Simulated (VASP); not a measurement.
## Co2Si: a series over U

Aim: follow the moments and the gap of Co2Si as U grows. The start is a cell from a database of measured crystal structures.

Calculated with VASP 6.6.1; r2SCAN, spin-polarised from a ferromagnetic start; plane waves and PAW (Co, Si), in the first sound run; inputs show where later runs differ.

## Step 1: The structure

Symmetry: Pnma, No. 62, orthorhombic system. Conventional cell: a = 4.918 Å, b = 3.738 Å, c = 7.109 Å, α = 90.00°, β = 90.00°, γ = 90.00°. Nearest to Co lie 5 Si at 2.32 to 2.62 Å and 5 Co at 2.54 to 2.65 Å. Nearest to Co lie 5 Si at 2.34 to 2.57 Å and 5 Co at 2.50 to 2.59 Å. Nearest to Si lie 10 Co at 2.32 to 2.62 Å. Farther neighbours are not listed.

Structure file:

```
Co Si
1.0
     4.91800    0.00000    0.00000
     0.00000    3.73800    0.00000
     0.00000    0.00000    7.10900
Co Si
8 4
Direct
  0.32600 0.75000 0.93800
  0.67400 0.25000 0.06200
  0.17400 0.25000 0.43800
  0.82600 0.75000 0.56200
  0.46200 0.75000 0.28200
  0.53800 0.25000 0.71800
  0.03800 0.25000 0.78200
  0.96200 0.75000 0.21800
  0.79800 0.75000 0.88900
  0.20200 0.25000 0.11100
  0.70200 0.25000 0.38900
  0.29800 0.75000 0.61100
```

## Step 2: Series over U, start order fm, U 0

U penalises partly filled orbitals; repeating the run over U shows how far moments and gap depend on it.

INCAR reads:

```
SYSTEM = Co2Si
PREC = Normal
ENCUT = 350
EDIFF = 1E-06
NELM = 150
ISMEAR = 1
SIGMA = 0.05
LREAL = .FALSE.
ALGO = Normal
METAGGA = R2SCAN
LASPH = .TRUE.
NBANDS = 70
ISPIN = 2
MAGMOM = 2 2 2 2 2 2 2 2 0 0 0 0
LMAXMIX = 4
LORBIT = 11
LWAVE = .FALSE.
LCHARG = .FALSE.
KPAR = 2
AMIX = 0.2
BMIX = 1E-04
AMIX_MAG = 0.8
BMIX_MAG = 1E-04
NEDOS = 1200
```

POSCAR reads:

```
Co2Si
1.0
    4.9180000000      0.0000000000      0.0000000000
    0.0000000000      3.7380000000      0.0000000000
    0.0000000000      0.0000000000      7.1090000000
Co Si
8 4
Direct
    0.3260000000      0.7500000000      0.9380000000
    0.6740000000      0.2500000000      0.0620000000
    0.1740000000      0.2500000000      0.4380000000
    0.8260000000      0.7500000000      0.5620000000
    0.4620000000      0.7500000000      0.2820000000
    0.5380000000      0.2500000000      0.7180000000
    0.0380000000      0.2500000000      0.7820000000
    0.9620000000      0.7500000000      0.2180000000
    0.7980000000      0.7500000000      0.8890000000
    0.2020000000      0.2500000000      0.1110000000
    0.7020000000      0.2500000000      0.3890000000
    0.2980000000      0.7500000000      0.6110000000
```

KPOINTS reads:

```
Automatic mesh
0
Gamma
4 5 3
0 0 0
```

Potentials, in the order of the species: Co and Si (PBE family, release 64).

Command:

```bash
mpirun -np 2 vasp_std
```

The log of the run:

```text
[banner, memory and clock lines left out]
running    2 mpi-ranks, on    1 nodes
 distrk:  each k-point on    1 cores,    2 groups
 distr:  one band on    1 cores,    1 groups

 POSCAR found type information on POSCAR CoSi
 POSCAR found :  2 types and      12 ions
|                                                                             |
|               ----> ADVICE to this user running VASP <----                  |
|                                                                             |
|     You enforced a specific xc type in the INCAR file but a different       |
|     [... a line on the potential file left out ...]
|     I HOPE YOU KNOW WHAT YOU ARE DOING!                                     |
|                                                                             |

 LDA part: xc-table for (None), standard interpolation
 POSCAR, INCAR and KPOINTS ok, starting setup
 FFT: planning ... GRIDC
 FFT: planning ... GRID_SOFT
 FFT: planning ... GRID
 WAVECAR not read
 entering main loop
       N       E                     dE             d eps       ncg     rms          rms(c)
DAV:   1     0.512542000864E+03    0.51254E+03   -0.28100E+04  5040   0.118E+03
DAV:   2    -0.107221350442E+03   -0.61976E+03   -0.57123E+03  5040   0.304E+02
DAV:   3    -0.165934223402E+03   -0.58713E+02   -0.52773E+02  5324   0.114E+02
DAV:   4    -0.167878060780E+03   -0.19438E+01   -0.19235E+01  5822   0.218E+01
DAV:   5    -0.167941209319E+03   -0.63149E-01   -0.63121E-01  6542   0.315E+00    0.399E+01
DAV:   6    -0.144311460070E+03    0.23630E+02   -0.57881E+01  5946   0.778E+01    0.177E+01
DAV:   7    -0.145432595021E+03   -0.11211E+01   -0.54697E+00  6568   0.357E+01    0.169E+01
DAV:   8    -0.144916731788E+03    0.51586E+00   -0.16799E+00  6312   0.298E+01    0.118E+01
DAV:   9    -0.144759838546E+03    0.15689E+00   -0.65399E-01  6948   0.106E+01    0.654E+00
DAV:  10    -0.144713523487E+03    0.46315E-01   -0.23512E-01  6394   0.524E+00    0.204E+00
DAV:  11    -0.144744554545E+03   -0.31031E-01   -0.46556E-02  6878   0.197E+00    0.681E-01
DAV:  12    -0.144748526088E+03   -0.39715E-02   -0.11231E-02  5726   0.959E-01    0.427E-01
DAV:  13    -0.144750353360E+03   -0.18273E-02   -0.24265E-03  7306   0.574E-01    0.249E-01
DAV:  14    -0.144751214443E+03   -0.86108E-03   -0.11444E-03  7376   0.317E-01    0.130E-01
DAV:  15    -0.144751517378E+03   -0.30293E-03   -0.41741E-04  7338   0.209E-01    0.615E-02
DAV:  16    -0.144751560939E+03   -0.43561E-04   -0.19292E-04  5814   0.101E-01    0.284E-02
DAV:  17    -0.144751568110E+03   -0.71705E-05   -0.34338E-05  5580   0.440E-02    0.142E-02
DAV:  18    -0.144751572489E+03   -0.43798E-05   -0.63545E-06  5564   0.224E-02    0.726E-03
DAV:  19    -0.144751574204E+03   -0.17148E-05   -0.12095E-06  3034   0.937E-03    0.491E-03
DAV:  20    -0.144751575257E+03   -0.10532E-05   -0.66261E-07  2892   0.861E-03    0.256E-03
DAV:  21    -0.144751575554E+03   -0.29622E-06   -0.36412E-07  2832   0.552E-03
   1 F= -.14475158E+03 E0= -.14475151E+03  d E =-.199333E-03  mag=     6.2676
```

Elapsed: 1.8 min, on 2 MPI ranks of Intel Xeon 6975P-C (Granite Rapids), shared host; peak memory 0.46 GiB.

Lines that name or quote the potential files are left out of all logs, and their timing lines are given in words.

OUTCAR, selected parts (step 2):

```text
ion  position               nearest neighbor table
   1  0.326  0.750  0.938-  10 2.32  10 2.32  12 2.33   9 2.35   5 2.54   7 2.59   7 2.59   9 2.62
                             6 2.65   6 2.65   8 2.68   2 2.68   2 2.68
   2  0.674  0.250  0.062-   9 2.32   9 2.32  11 2.33  10 2.35   6 2.54   8 2.59   8 2.59  10 2.62
                             5 2.65   5 2.65   7 2.68   1 2.68   1 2.68
   3  0.174  0.250  0.438-  12 2.32  12 2.32  10 2.33  11 2.35   7 2.54   5 2.59   5 2.59  11 2.62
                             8 2.65   8 2.65   6 2.68   4 2.68   4 2.68
   4  0.826  0.750  0.562-  11 2.32  11 2.32   9 2.33  12 2.35   8 2.54   6 2.59   6 2.59  12 2.62
                             7 2.65   7 2.65   5 2.68   3 2.68   3 2.68
   5  0.462  0.750  0.282-  11 2.34  11 2.34  12 2.47   8 2.50   8 2.50   1 2.54  10 2.57  10 2.57
                             3 2.59   3 2.59   2 2.65   2 2.65   4 2.68
   6  0.538  0.250  0.718-  12 2.34  12 2.34  11 2.47   7 2.50   7 2.50   2 2.54   9 2.57   9 2.57
                             4 2.59   4 2.59   1 2.65   1 2.65   3 2.68
   7  0.038  0.250  0.782-   9 2.34   9 2.34  10 2.47   6 2.50   6 2.50   3 2.54  12 2.57  12 2.57
                             1 2.59   1 2.59   4 2.65   4 2.65   2 2.68
   8  0.962  0.750  0.218-  10 2.34  10 2.34   9 2.47   5 2.50   5 2.50   4 2.54  11 2.57  11 2.57
                             2 2.59   2 2.59   3 2.65   3 2.65   1 2.68
   9  0.798  0.750  0.889-   2 2.32   2 2.32   4 2.33   7 2.34   7 2.34   1 2.35   8 2.47   6 2.57
                             6 2.57   1 2.62
  10  0.202  0.250  0.111-   1 2.32   1 2.32   3 2.33   8 2.34   8 2.34   2 2.35   7 2.47   5 2.57
                             5 2.57   2 2.62
  11  0.702  0.250  0.389-   4 2.32   4 2.32   2 2.33   5 2.34   5 2.34   3 2.35   6 2.47   8 2.57
                             8 2.57   3 2.62
  12  0.298  0.750  0.611-   3 2.32   3 2.32   1 2.33   6 2.34   6 2.34   4 2.35   5 2.47   7 2.57
                             7 2.57   4 2.62

  LATTYP: Found a simple orthorhombic cell.
 ALAT       =     3.7380000000
 B/A-ratio  =     1.3156768325
 C/A-ratio  =     1.9018191546

 Subroutine GETGRP returns: Found  8 space group operations
 (whereof  2 operations were pure point group operations)

The static configuration has the point symmetry S_2 .
 The point group associated with its full space group is D_2h.

 Found     18 irreducible k-points:

   k-points           NKPTS =     18   k-points in BZ     NKDIM =     18   number of bands    NBANDS=     70

   dimension x,y,z NGX =    24 NGY =   18 NGZ =   36
   dimension x,y,z NGXF=    48 NGYF=   36 NGZF=   72

   ENCUT  =  350.0 eV  25.72 Ry    5.07 a.u.   7.50  5.70 10.84*2*pi/ulx,y,z

   NELECT =      88.0000    total number of electrons

 k-points in reciprocal lattice and weights: Automatic mesh
   0.00000000  0.00000000  0.00000000       0.017
   0.25000000  0.00000000  0.00000000       0.033
   0.50000000  0.00000000  0.00000000       0.017
   0.00000000  0.20000000  0.00000000       0.033
   0.25000000  0.20000000  0.00000000       0.067
   0.50000000  0.20000000  0.00000000       0.033
   0.00000000  0.40000000  0.00000000       0.033
   0.25000000  0.40000000  0.00000000       0.067
   0.50000000  0.40000000  0.00000000       0.033
[...]
0.25000000  0.40000000  0.33333333       0.133
   0.50000000  0.40000000  0.33333333       0.067

 average (electrostatic) potential at core
       1 -81.8291       2 -81.8291       3 -81.8291       4 -81.8291       5 -82.0042
       6 -82.0042       7 -82.0042       8 -82.0042       9 -81.1083      10 -81.1083
      11 -81.1083      12 -81.1083

 E-fermi :  11.1133

 spin component 1
 k-point     1 :       0.0000    0.0000    0.0000
  band No.  band energies     occupation
    ...
     43      10.3404      1.00000
     44      10.4211      1.00000
     45      10.4456      1.00000
     46      10.5065      1.00000
     47      10.8547      1.00000
     48      11.2019     -0.01549
     49      12.3836      0.00000
     50      12.6533      0.00000
     51      13.3718      0.00000
     52      14.1781      0.00000
    ...

 k-point     2 :       0.2500    0.0000    0.0000
  band No.  band energies     occupation
    ...
     42      10.2628      1.00000
     43      10.3286      1.00000
     44      10.4076      1.00000
     45      10.4088      1.00000
     46      10.5052      1.00000
     47      11.3741     -0.00000
     48      12.3199      0.00000
     49      13.6705      0.00000
     50      13.8098      0.00000
     51      13.9115      0.00000
    ...

 k-point     3 :       0.5000    0.0000    0.0000
  band No.  band energies     occupation
    ...
     42      10.1282      1.00000
     43      10.3861      1.00000
     44      10.3861      1.00000
     45      10.4562      1.00000
     46      10.4562      1.00000
     47      12.9814      0.00000
     48      12.9814      0.00000
     49      13.7397      0.00000
     50      13.7397      0.00000
     51      14.7335      0.00000
    ...

 k-point     4 :       0.0000    0.2000    0.0000
  band No.  band energies     occupation
    ...
     43      10.2436      1.00000
     44      10.2827      1.00000
     45      10.5772      1.00000
     46      10.7010      1.00000
     47      10.9524      1.00003
     48      11.5533     -0.00000
     49      11.9963     -0.00000
     50      12.1785      0.00000
     51      12.6693      0.00000
     52      12.7545      0.00000
    ...

 k-point     5 :       0.2500    0.2000    0.0000
  band No.  band energies     occupation
    ...
     43      10.2792      1.00000
     44      10.2971      1.00000
     45      10.3690      1.00000
     46      10.6544      1.00000
     47      10.8567      1.00000
     48      11.8648     -0.00000
     49      12.3480      0.00000
     50      12.7523      0.00000
     51      13.0291      0.00000
     52      14.0424      0.00000
    ...

 k-point     6 :       0.5000    0.2000    0.0000
  band No.  band energies     occupation
    ...
     42      10.1816      1.00000
     43      10.2464      1.00000
     44      10.2464      1.00000
     45      10.4277      1.00000
     46      10.4277      1.00000
     47      11.6189     -0.00000
     48      11.6189     -0.00000
     49      12.9810      0.00000
     50      12.9810      0.00000
     51      13.3815      0.00000
    ...

  Total       -6.9210895     -7.5347491     -8.5010957      0.0000000      0.0000000      0.0000000
  in kB      -84.8493872    -92.3725730   -104.2195399      0.0000000      0.0000000      0.0000000
  external PRESSURE =     -93.8138333 kB  Pullay stress =       0.0000000 kB

  energy-cutoff  :      350.00
  volume of cell :      130.69
      direct lattice vectors                 reciprocal lattice vectors
     4.918000000  0.000000000  0.000000000     0.203334689  0.000000000  0.000000000
     0.000000000  3.738000000  0.000000000     0.000000000  0.267522739  0.000000000
     0.000000000  0.000000000  7.109000000     0.000000000  0.000000000  0.140666760

 POSITION                                       TOTAL-FORCE (eV/Angst)
 -----------------------------------------------------------------------------------
      1.60327      2.80350      6.66824         0.154221     -0.000000      0.258499
      3.31473      0.93450      0.44076        -0.154221      0.000000     -0.258499
      0.85573      0.93450      3.11374        -0.154221      0.000000      0.258499
      4.06227      2.80350      3.99526         0.154221     -0.000000     -0.258499
      2.27212      2.80350      2.00474        -0.015782     -0.000000     -0.132801
      2.64588      0.93450      5.10426         0.015782      0.000000      0.132801
      0.18688      0.93450      5.55924         0.015782      0.000000     -0.132801
      4.73112      2.80350      1.54976        -0.015782     -0.000000      0.132801
      3.92456      2.80350      6.31990        -0.227191     -0.000000      0.335537
      0.99344      0.93450      0.78910         0.227191     -0.000000     -0.335537
      3.45244      0.93450      2.76540         0.227191     -0.000000      0.335537
      1.46556      2.80350      4.34360        -0.227191      0.000000     -0.335537
 -----------------------------------------------------------------------------------
    total drift:                                0.000000      0.000000      0.000000

  FREE ENERGIE OF THE ION-ELECTRON SYSTEM (eV)
  ---------------------------------------------------
  free  energy   TOTEN  =      -144.7515755537 eV

  energy  without entropy=     -144.7513762211  energy(sigma->0) =     -144.75150911

 total charge
# of ion       s       p       d       tot
------------------------------------------
    1        0.469   0.601   7.458   8.528
    2        0.469   0.601   7.458   8.528
    3        0.469   0.601   7.458   8.528
    4        0.469   0.601   7.458   8.528
    5        0.449   0.578   7.381   8.408
    6        0.449   0.578   7.381   8.408
    7        0.449   0.578   7.381   8.408
    8        0.449   0.578   7.381   8.408
    9        0.716   0.906   0.000   1.623
   10        0.716   0.906   0.000   1.623
   11        0.716   0.906   0.000   1.623
   12        0.716   0.906   0.000   1.623
--------------------------------------------------
tot          6.538   8.342  59.355  74.235

 magnetization (x)
# of ion       s       p       d       tot
------------------------------------------
    1       -0.008  -0.032   0.677   0.637
    2       -0.008  -0.032   0.677   0.637
    3       -0.008  -0.032   0.677   0.637
    4       -0.008  -0.032   0.677   0.637
    5       -0.001  -0.017   1.137   1.119
    6       -0.001  -0.017   1.137   1.119
    7       -0.001  -0.017   1.137   1.119
    8       -0.001  -0.017   1.137   1.119
    9       -0.006  -0.036   0.000  -0.042
   10       -0.006  -0.036   0.000  -0.042
   11       -0.006  -0.036   0.000  -0.042
   12       -0.006  -0.036   0.000  -0.042
--------------------------------------------------
tot         -0.061  -0.340   7.252   6.852

[... 6 further parts left out ...]
```

The magnetic state follows from one typed start and may not be the lowest. The k-mesh is coarse for a metal. SCAN-type functionals tend to overstate the moments of itinerant magnets. The PAW data sets were made with PBE, which is usual practice but a small mismatch for other functionals.

This step gave:

```yaml
electronic_cycles: 21
electrons: 88
free_energy_toten: -144.7516 eV
energy_at_zero_smearing: -144.7515 eV
fermi_energy: 11.11 eV
moment_of_the_cell_from_the_last_line_of_the_log: 6.268 μB
labelled_metallic_from_the_levels_on_this_mesh: yes
```

Spin moment in the PAW sphere by atom:

```tsv
atom	spin moment in the PAW sphere (μB)
Co1	0.64
Co2	0.64
Co3	0.64
Co4	0.64
Co5	1.12
Co6	1.12
Co7	1.12
Co8	1.12
Si9	-0.04
Si10	-0.04
Si11	-0.04
Si12	-0.04
```

Force by atom:

```tsv
atom	x (eV/Å)	y (eV/Å)	z (eV/Å)	size
Co1	0.154	0.000	0.258	0.301
Co2	-0.154	0.000	-0.258	0.301
Co3	-0.154	0.000	0.258	0.301
Co4	0.154	0.000	-0.258	0.301
Co5	-0.016	0.000	-0.133	0.134
Co6	0.016	0.000	0.133	0.134
Co7	0.016	0.000	-0.133	0.134
Co8	-0.016	0.000	0.133	0.134
Si9	-0.227	0.000	0.336	0.405
Si10	0.227	0.000	-0.336	0.405
Si11	0.227	0.000	0.336	0.405
Si12	-0.227	0.000	-0.336	0.405
```

Energy at zero smearing: -144.75151 eV.

(Continued in part 2 of 5.)

[Lines on the potential files, build, host, timing and source positions are cut from VASP's logs without a mark.]

[Logs are printed without paths, hosts, clocks, repeated set-up lines and the standing remarks that a program may print on its own settings, such as how far it seeks lower states.]

[Hosts, paths, dates, database ids (printed as entryN), source tags and the programs' standing remarks are cut or masked in the printed files.]

[In band tables of VASP the shares of atoms and orbitals are scaled to a sum of 1 inside the atoms' spheres.]

[Runs that stopped without an error message from VASP are left out.]
